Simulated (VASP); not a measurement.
All values below come from optB86b-vdW, VASP's PBE PAW potentials (set 64) (plane waves; VASP 6.6.1).

The input files of a VASP run:

**INCAR**
```
# general
SYSTEM  =Li
PREC    =Accurate
ENCUT   =520   # plane-wave cut-off (eV)
LREAL   =.FALSE.   # projection in real space or not
LASPH   =.TRUE.

# electronic loop
EDIFF   =1E-7   # SCF stop (eV)
NELM    =100   # most electronic steps
ALGO    =Normal

# smearing
ISMEAR  =1   # Methfessel-Paxton
SIGMA   =0.1

# functional
GGA     =MK
LUSE_VDW=.TRUE.
AGGAC   =0.0
PARAM1  =0.1234
PARAM2  =1.0

# ions
ISIF    =2   # forces and stress, cell fixed

# output
LWAVE   =.FALSE.
LCHARG  =.FALSE.
```

**POSCAR**
```
Li
1
   -1.7026157618     1.7026157618     1.7026157618
    1.7026157618    -1.7026157618     1.7026157618
    1.7026157618     1.7026157618    -1.7026157618
Li
1
Direct
  0.0000000000   0.0000000000   0.0000000000
```

### KPOINTS
```
Automatic mesh
0
Gamma
15 15 15
0 0 0
```

POTCAR, in this order: Li_sv (PBE.64 set). Program: vasp_std.

Question: What will the output report for the number of irreducible k-points (NKPTS), largest plane-wave count, number of space-group operations, FFT grid (NGX, NGY, NGZ)?

Answer: 
The number of irreducible k-points (NKPTS) is 120, the largest plane-wave count comes out as 555 and the number of space-group operations comes out as 48. The FFT grid (NGX, NGY, NGZ) comes out as 24 × 24 × 24.

The compound is Li in the bcc structure. This cell is one point of a volume scan, at 0.97 of the reference volume.
